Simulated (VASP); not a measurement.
A convergence study with VASP on CdTe (zinc blende): one setting is varied, all else stays as given below, so the limit is that of these other settings.

```yaml
crystal:
  lattice:
    - [0.00000, 3.24000, 3.24000]
    - [3.24000, 0.00000, 3.24000]
    - [3.24000, 3.24000, 0.00000]
  atoms:
    - { symbol: Cd, position: [0.00000, 0.00000, 0.00000] }
    - { symbol: Te, position: [0.25000, 0.25000, 0.25000] }
```

Level of theory: LDA (Ceperley-Alder, Perdew-Zunger), VASP's LDA PAW potentials (set 64) (plane waves; VASP). The tightest run used: 550 eV cut-off, 16×16×16 Γ-centred mesh, Gaussian smearing of 0.050 eV, potentials Cd Te.

| setting | E (eV/atom) | pressure (GPa) | irreducible k-points |
|---|---|---|---|
| 1×1×1 mesh | 3.1023 | 39.56 | 1 |
| 2×2×2 mesh | -2.3458 | 2.49 | 3 |
| 3×3×3 mesh | -2.8859 | -0.34 | 4 |

Question: These are the cheaper rows. Estimate the results at 16×16×16 mesh, and how far the last row shown lies from them.

Answer: 
| quantity | tightest run | last row shown is off by |
|---|---|---|
| E (eV/atom) | -3.0227 | 0.1368 |
| pressure (GPa) | -1.20 | 0.87 |

The compound is CdTe in the zinc blende structure. The cell was not relaxed at this level.
